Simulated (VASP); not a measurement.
# LaZn (Pm-3m) in VASP: a series of runs, part 2 of 2

VASP 6.6.1. Earlier steps stand in the parts before.

## (3) Single point, r2SCAN

File POSCAR:

```
LaZn
1.0
    3.7013430000      0.0000000000      0.0000000000
    0.0000000000      3.7013430000      0.0000000000
    0.0000000000      0.0000000000      3.7013430000
Zn La
1 1
Direct
    0.0000000000      0.0000000000      0.0000000000
    0.5000000000      0.5000000000      0.5000000000
```

File INCAR.step1:

```
ALGO = Normal
EDIFF = 1E-5
ENCUT = 550
GGA = PE
GGA_COMPAT = False
ISMEAR = -1
LASPH = True
LCHARG = False
LMAXMIX = 6
LREAL = False
LWAVE = True
NBANDS = 18
NELM = 200
PREC = Accurate
SIGMA = 0.1
```

File INCAR.step2:

```
ALGO = Normal
EDIFF = 1E-6
ENCUT = 550
GGA_COMPAT = False
ISIF = 2
ISMEAR = -1
ISTART = 1
LASPH = True
LCHARG = False
LMAXMIX = 6
LMIXTAU = True
LREAL = False
LWAVE = False
METAGGA = R2SCAN
NBANDS = 18
NELM = 200
PREC = Accurate
SIGMA = 0.1
```

File KPOINTS:

```
k-points
0
Gamma
  5 5 5
```

Potentials or basis: VASP PAW PBE potentials, release 64 (Zn, La).

Command:

```sh
> cat potpaw_PBE.64/Zn/POTCAR potpaw_PBE.64/La/POTCAR > POTCAR
> cp INCAR.step1 INCAR
> mpirun -np 1 vasp_std > vasp.out
> cp INCAR.step2 INCAR
> mpirun -np 1 vasp_std > vasp.out
```

OUTCAR:

```text
EDIFF = 1E-6
   ENCUT = 550
   ISIF = 2
   ISMEAR = -1
   ISTART = 1
   LASPH = True
   LREAL = False
   METAGGA = R2SCAN
   NELM = 200
   PREC = Accurate

 ion  position               nearest neighbor table
   1  0.000  0.000  0.000-   2 3.21   2 3.21   2 3.21   2 3.21   2 3.21   2 3.21   2 3.21   2 3.21

   2  0.500  0.500  0.500-   1 3.21   1 3.21   1 3.21   1 3.21   1 3.21   1 3.21   1 3.21   1 3.21

  LATTYP: Found a simple cubic cell.
 ALAT       =     3.7013430000

  Lattice vectors:

 A1 = (   3.7013430000,   0.0000000000,   0.0000000000)
 A2 = (   0.0000000000,   3.7013430000,   0.0000000000)
 A3 = (   0.0000000000,   0.0000000000,   3.7013430000)

Analysis of symmetry for initial positions (statically):
=====================================================================
 Subroutine PRICEL returns:
 Original cell was already a primitive cell.

 Routine SETGRP: Setting up the symmetry group for a
 simple cubic supercell.

 Subroutine GETGRP returns: Found 48 space group operations
 (whereof 48 operations were pure point group operations)
 out of a pool of 48 trial point group operations.

The static configuration has the point symmetry O_h .

Analysis of symmetry for dynamics (positions and initial velocities):
=====================================================================
 Subroutine PRICEL returns:
 Original cell was already a primitive cell.

 Routine SETGRP: Setting up the symmetry group for a
 simple cubic supercell.

 Subroutine GETGRP returns: Found 48 space group operations
 (whereof 48 operations were pure point group operations)
 out of a pool of 48 trial point group operations.

The dynamic configuration has the point symmetry O_h .

 Subroutine INISYM returns: Found 48 space group operations
 (whereof 48 operations are pure point group operations),
 and found     1 'primitive' translations

----------------------------------------------------------------------------------------

                                     Primitive cell

  volume of cell :      50.7082

  direct lattice vectors                    reciprocal lattice vectors
     3.701343000  0.000000000  0.000000000     0.270172205  0.000000000  0.000000000
     0.000000000  3.701343000  0.000000000     0.000000000  0.270172205  0.000000000
     0.000000000  0.000000000  3.701343000     0.000000000  0.000000000  0.270172205

  length of vectors
     3.701343000  3.701343000  3.701343000     0.270172205  0.270172205  0.270172205

  position of ions in fractional coordinates (direct lattice)
     0.000000000  0.000000000  0.000000000
     0.500000000  0.500000000  0.500000000

  ion indices of the primitive-cell ions
   primitive index   ion index
                 1           1
                 2           2

----------------------------------------------------------------------------------------

 KPOINTS: k-points

Automatic generation of k-mesh.
 Grid dimensions read from file:
 generate k-points for:    5    5    5

 Generating k-lattice:

  Cartesian coordinates                     Fractional coordinates (reciprocal lattice)
     0.054034441  0.000000000  0.000000000     0.200000000  0.000000000  0.000000000
     0.000000000  0.054034441  0.000000000     0.000000000  0.200000000  0.000000000
     0.000000000  0.000000000  0.054034441     0.000000000  0.000000000  0.200000000

  Length of vectors
     0.054034441  0.054034441  0.054034441

  Shift w.r.t. Gamma in fractional coordinates (k-lattice)
     0.000000000  0.000000000  0.000000000

 Subroutine IBZKPT returns following result:
 ===========================================

 Found     10 irreducible k-points:

 Following reciprocal coordinates:
            Coordinates               Weight
  0.000000  0.000000  0.000000      1.000000
  0.200000  0.000000  0.000000      6.000000
  0.400000  0.000000  0.000000      6.000000
  0.200000  0.200000  0.000000     12.000000
  0.400000  0.200000  0.000000     24.000000
  0.400000  0.400000  0.000000     12.000000
  0.200000  0.200000  0.200000      8.000000
  0.400000  0.200000  0.200000     24.000000
  0.400000  0.400000  0.200000     24.000000
  0.400000  0.400000  0.400000      8.000000
   k-points           NKPTS =     10   k-points in BZ     NKDIM =     10   number of bands    NBANDS=     18
   number of dos      NEDOS =    301   number of ions     NIONS =      2
   total plane-waves  NPLWV =  21952
   dimension x,y,z NGX =    28 NGY =   28 NGZ =   28
   dimension x,y,z NGXF=    56 NGYF=   56 NGZF=   56
   ions per type =               1   1
   NGX,Y,Z   is equivalent  to a cutoff of  12.58, 12.58, 12.58 a.u.
   NGXF,Y,Z  is equivalent  to a cutoff of  25.15, 25.15, 25.15 a.u.
 SYSTEM =  unknown system
   PREC   = accura    normal or accurate (medium, high low for compatibility)
   ISTART =      1    job   : 0-new  1-cont  2-samecut
   ICHARG =      0    charge: 1-file 2-atom 10-const
   ISPIN  =      1    spin polarized calculation?
   LNONCOLLINEAR =      F non collinear calculations
   LSORBIT =      F    spin-orbit coupling
   LASPH  =      T    aspherical Exc in radial PAW
   ENCUT  =  550.0 eV  40.42 Ry    6.36 a.u.   7.08  7.08  7.08*2*pi/ulx,y,z
   NELM   =    200;   NELMIN=  2; NELMDL=  0     # of ELM steps
   EDIFF  = 0.1E-05   stopping-criterion for ELM
   LREAL  =      F    real-space projection
   EDIFFG = 0.1E-04   stopping-criterion for IOM
   NSW    =      0    number of steps for IOM
   IBRION =     -1    ionic relax: 0-MD 1-quasi-New 2-CG
   NFREE  =      0    steps in history (QN), initial steepest desc. (CG)
   ISIF   =      2    stress and relaxation
   ISYM   =      2    0-nonsym 1-usesym 2-fastsym
   POTIM  = 0.5000    time-step for ionic-motion
   TEBEG  =    0.0;   TEEND  =   0.0 temperature during run
   PSTRESS=    0.0 pullay stress
   NELECT =      23.0000    total number of electrons
   NUPDOWN=      -1.0000    fix difference up-down
   EMIN   =  10.00;   EMAX   =-10.00  energy-range for DOS
   EFERMI =   0.00;   METHOD = LEGACY
   ISMEAR =    -1;   SIGMA  =   0.10  broadening in eV -4-tet -1-fermi 0-gaus
   EFERMI_NEDOS =   21; number of points for ismear=-14 and -15
   IALGO  =     38    algorithm
   IMIX   =      4    mixing-type and parameters
     AMIX     =   0.40;   BMIX     =  1.00
     AMIX_MAG =   1.60;   BMIX_MAG =  1.00
  volume/ion in A,a.u.               =      25.35       171.10
  Fermi-wavevector in a.u.,A,eV,Ry     =   1.257838  2.376970 21.526552  1.582157
  Thomas-Fermi vector in A             =   2.391477
   LORBIT       =      0    0 simple, 1 ext, 2 COOP (PROOUT), +10 PAW based schemes
   METAGGA = R2SCAN    functional components
   LHFCALC =     F    Hartree Fock is set to
   AEXX    =    0.0000 exact exchange contribution
   IVDW    =     0    specifies the selected vdW correction
   LEPSILON=     F    determine dielectric tensor
   LRPA    =     F    only Hartree local field effects (RPA)
 non-spin polarized calculation
  energy-cutoff  :      550.00
  volume of cell :       50.71
 maximum number of plane-waves:      1503
   NGX = 15   NGY = 15   NGZ = 15

 number of electron      23.0000026 magnetization

 Free energy of the ion-electron system (eV)
  ---------------------------------------------------
  ext. energy  EPLUGINS =         0.00000000
  ---------------------------------------------------
  free energy    TOTEN  =       -39.36104569 eV

  energy without entropy =      -39.31454785  energy(sigma->0) =      -39.33779677

 E-fermi :   6.6382     XC(G=0): -11.0636

 val. band max:        6.4551988680   @ k =   0.2000   0.0000   0.0000
 cond. band min:       6.7082585267   @ k =   0.2000   0.2000   0.2000
 fundamental gap:      0.2530596587
 Fermi energy:         6.6382032115

 k-point     1 :       0.0000    0.0000    0.0000
  band No.  band energies     occupation
      1     -27.3375      2.00000
      2     -10.2425      2.00000
      3     -10.2425      2.00000
      4     -10.2425      2.00000
      5      -0.7935      2.00000
      6      -0.7935      2.00000
[... 10 lines left out ...]
     17       8.9582      0.00000
     18       8.9582      0.00000
[... 169 lines left out ...]
 k-point    10 :       0.4000    0.4000    0.4000
  band No.  band energies     occupation
      1     -27.1189      2.00000
      2     -10.8332      2.00000
      3     -10.8192      2.00000
      4     -10.8192      2.00000
      5      -0.6606      2.00000
      6      -0.6206      2.00000
[... 10 lines left out ...]
     17       9.2596      0.00000
     18       9.3005      0.00000

------------------------ aborting loop because EDIFF is reached ----------------------------------------

  FORCE on cell =-STRESS in cart. coord.  units (eV):
  Direction    XX          YY          ZZ          XY          YZ          ZX
  --------------------------------------------------------------------------------------
  -------------------------------------------------------------------------------------
  Total        0.5031744      0.5031744      0.5031744      0.0000000      0.0000000      0.0000000
  in kB       15.8983167     15.8983167     15.8983167      0.0000000      0.0000000      0.0000000
  external PRESSURE =      15.8983167 kB  Pullay stress =       0.0000000 kB

 VOLUME and BASIS-vectors are now :
 -----------------------------------------------------------------------------
  energy-cutoff  :      550.00
  volume of cell :       50.71
      direct lattice vectors                 reciprocal lattice vectors
     3.701343000  0.000000000  0.000000000     0.270172205  0.000000000  0.000000000
     0.000000000  3.701343000  0.000000000     0.000000000  0.270172205  0.000000000
     0.000000000  0.000000000  3.701343000     0.000000000  0.000000000  0.270172205

 POSITION                                       TOTAL-FORCE (eV/Angst)
 -----------------------------------------------------------------------------------
      0.00000      0.00000      0.00000         0.000000      0.000000      0.000000
      1.85067      1.85067      1.85067         0.000000      0.000000      0.000000
 -----------------------------------------------------------------------------------
    total drift:                                0.000000     -0.000000     -0.000000

  FREE ENERGIE OF THE ION-ELECTRON SYSTEM (eV)
  ---------------------------------------------------
  free  energy   TOTEN  =       -39.3610456920 eV

  energy  without entropy=      -39.3145478531  energy(sigma->0) =      -39.33779677
```

OUTCAR.step1:

```text
EDIFF = 1E-5
   ENCUT = 550
   GGA = PE
   ISMEAR = -1
   LASPH = True
[... 414 lines left out ...]
      0.00000      0.00000      0.00000         0.000000      0.000000      0.000000
      1.85067      1.85067      1.85067         0.000000      0.000000      0.000000
 -----------------------------------------------------------------------------------
    total drift:                               -0.000000      0.000000      0.000000

  FREE ENERGIE OF THE ION-ELECTRON SYSTEM (eV)
  ---------------------------------------------------
  free  energy   TOTEN  =        -6.6736185415 eV

  energy  without entropy=       -6.6250860820  energy(sigma->0) =       -6.64935231
```

OSZICAR.step1:

```text
N       E                     dE             d eps       ncg     rms          rms(c)
DAV:   1     0.167716953655E+03    0.16772E+03   -0.10067E+04   376   0.204E+03
DAV:   2     0.152086155935E+02   -0.15251E+03   -0.14750E+03   424   0.278E+02
DAV:   3    -0.529083605014E+01   -0.20499E+02   -0.19493E+02   476   0.118E+02
DAV:   4    -0.691139206706E+01   -0.16206E+01   -0.15868E+01   660   0.269E+01
DAV:   5    -0.695806119817E+01   -0.46669E-01   -0.46623E-01   518   0.426E+00    0.368E+00
DAV:   6    -0.668420730282E+01    0.27385E+00   -0.24473E+00   528   0.205E+01    0.240E+00
DAV:   7    -0.666955036430E+01    0.14657E-01   -0.23293E-01   464   0.593E+00    0.117E+00
DAV:   8    -0.667101260951E+01   -0.14622E-02   -0.52411E-02   544   0.193E+00    0.304E-01
DAV:   9    -0.667334105313E+01   -0.23284E-02   -0.75446E-03   624   0.643E-01    0.163E-01
DAV:  10    -0.667367826791E+01   -0.33721E-03   -0.10719E-03   576   0.375E-01    0.667E-02
DAV:  11    -0.667361719440E+01    0.61074E-04   -0.29302E-04   664   0.197E-01    0.220E-02
DAV:  12    -0.667361854147E+01   -0.13471E-05   -0.21342E-05   440   0.505E-02
   1 F= -.66736185E+01 E0= -.66493523E+01  d E =-.485325E-01
```

It took 40 s on 1 thread of Intel Xeon Platinum 8375C at 2.90GHz (Ice Lake), shared host; peak memory 0.18 GiB.

What came out:

* Free energy: -39.3610 eV
* Pressure: 1.6 GPa
* Band gap on the k mesh: zero (an odd number of electrons rules out a gap without spin polarisation)

Caveat: the PAW data sets were made with another functional, which shifts forces and pressure a little; spin-orbit coupling is left out, which moves the levels of the heavy elements.

The gap in the log of VASP goes by the Fermi energy; the results here count the filled bands.